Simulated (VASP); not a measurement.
A convergence study with VASP on MgI$_{2}$ (atoms displaced from the space group 164 structure): one setting is varied, all else stays as given below, so the limit is that of these other settings. The cell's lengths are 1 % over those of the tabulated start and one atom is moved, so it is off equilibrium.

```xyz
3
Lattice="2.0957 -3.6299 0.0000 2.0957 3.6299 0.0000 0.0000 0.0000 6.9286" Properties=species:S:1:pos:R:3 pbc="T T T"
Mg     0.0000     0.0000     0.0000
I      2.0957     1.2100     1.6767
I      2.1564    -1.2100     5.2519
```

Level of theory: PBE GGA, VASP's PBE PAW potentials (set 64) (plane waves; VASP). The tightest run used: 1000 eV cut-off, 7×7×4 Γ-centred mesh, Gaussian smearing of 0.050 eV, potentials Mg I.

The reference is ENCUT = 1000, which took about 5 core-minutes. Times come from single runs on busy shared machines, so they are rough: good to a factor of about 2.

Q: Of the settings ENCUT = 150; ENCUT = 200; ENCUT = 250; ENCUT = 300; ENCUT = 350; ENCUT = 400; ENCUT = 450; ENCUT = 500; ENCUT = 550; ENCUT = 600; ENCUT = 650; ENCUT = 700; ENCUT = 750; ENCUT = 800; ENCUT = 850; ENCUT = 1000, which is the lowest that keeps the difference from the reference in the stress, largest component (GPa) within 0.5 from there on, and what does it cost?

A: ENCUT = 200; its cost over the reference is about 1/10.
```
setting       difference in the stress, largest component (GPa)  cost over the reference
------------  -------------------------------------------------  -----------------------
ENCUT = 150                                                0.68               about 1/20
ENCUT = 200                                                0.12               about 1/10
ENCUT = 250                                                0.01               about 1/10
ENCUT = 300                                                0.01                about 1/9
ENCUT = 350                                                0.02                about 1/7
ENCUT = 400                                                0.01                about 1/5
ENCUT = 450                                                0.00                about 1/5
ENCUT = 500                                                0.00                about 1/5
ENCUT = 550                                                0.00                about 1/4
ENCUT = 600                                                0.00                about 1/3
ENCUT = 650                                                0.00                about 1/3
ENCUT = 700                                                0.00                about 1/3
ENCUT = 750                                                0.00                about 1/2
ENCUT = 800                                                0.00                about 1/2
ENCUT = 850                                                0.00     within a factor of 2
ENCUT = 1000                                               0.00                reference
```

Left out are rungs that failed or repeat a setting and relaxations that didn't move; long series are thinned to 24 rows.

The compound is MgI2 in the 1T layered structure. The cell was not relaxed at this level, it is distorted from the ideal structure.
